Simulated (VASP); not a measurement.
OSZICAR of a VASP run on CsCl (CsCl type):

OSZICAR:
```
       N       E                     dE             d eps       ncg     rms          rms(c)
DAV:   1     0.999005568113E+02    0.99901E+02   -0.70063E+03   480   0.115E+03
DAV:   2     0.377406306520E+00   -0.99523E+02   -0.94247E+02   740   0.189E+02
DAV:   3    -0.690008001612E+01   -0.72775E+01   -0.72563E+01   568   0.588E+01
DAV:   4    -0.697810013978E+01   -0.78020E-01   -0.77966E-01   588   0.739E+00
DAV:   5    -0.697920513959E+01   -0.11050E-02   -0.11049E-02   600   0.884E-01    0.232E+00
DAV:   6    -0.658868550637E+01    0.39052E+00   -0.66293E-01   544   0.454E+00    0.179E+00
DAV:   7    -0.654025495821E+01    0.48431E-01   -0.19933E-01   660   0.248E+00    0.106E+00
DAV:   8    -0.654069476871E+01   -0.43981E-03   -0.17102E-02   564   0.985E-01    0.147E-01
DAV:   9    -0.654126242617E+01   -0.56766E-03   -0.39307E-03   624   0.398E-01    0.123E-01
DAV:  10    -0.654137928801E+01   -0.11686E-03   -0.38347E-04   564   0.153E-01    0.161E-02
DAV:  11    -0.654139393704E+01   -0.14649E-04   -0.29100E-05   628   0.403E-02    0.632E-03
DAV:  12    -0.654139379276E+01    0.14428E-06   -0.89427E-06   572   0.194E-02
   1 F= -.65413938E+01 E0= -.65413938E+01  d E =-.335533E-14
```

Problem. Which electronic solver shows in the log?

Solution. It is blocked Davidson (ALGO = Normal, or the opening steps of other solvers). The INCAR had ALGO = Normal.

Problem. Can the final energy be trusted as converged?

Solution. Self-consistency was reached. It stopped with EDIFF = 1E-6, NELM = 100 (PBE GGA, plane waves, VASP's PBE PAW potentials (set 64)).

The compound is CsCl in the CsCl type structure. It was relaxed first, which changed the volume by +7 %.
